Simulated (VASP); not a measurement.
A 71-atom supercell of SiC (4h) holds C vacancy in charge state +2. It is relaxed twice, with the total moment held at 0 and at 2 μB. Calculation: PBE GGA, VASP's PBE PAW potentials (set 64) (plane waves; VASP 6.6.1). Run with PREC = Normal, LREAL = Auto, ISYM = 0, NELECT = 282.0, EDIFF = 1E-5, 400 eV cut-off, 1×1×1 Γ-centred mesh, Gaussian smearing of 0.050 eV, potentials Si C.

The cell is charged, with a uniform compensating background. The supercell is sampled at Γ alone, which is coarse: total energies, pressure and levels can be off, energies of defects by several tenths of an eV.

Task: Which spin state lies lower, and by how much?

Result: The state with 0 μB lies lower, by 1.58 eV.

The cell is a supercell with a defect, built from SiC (4h).
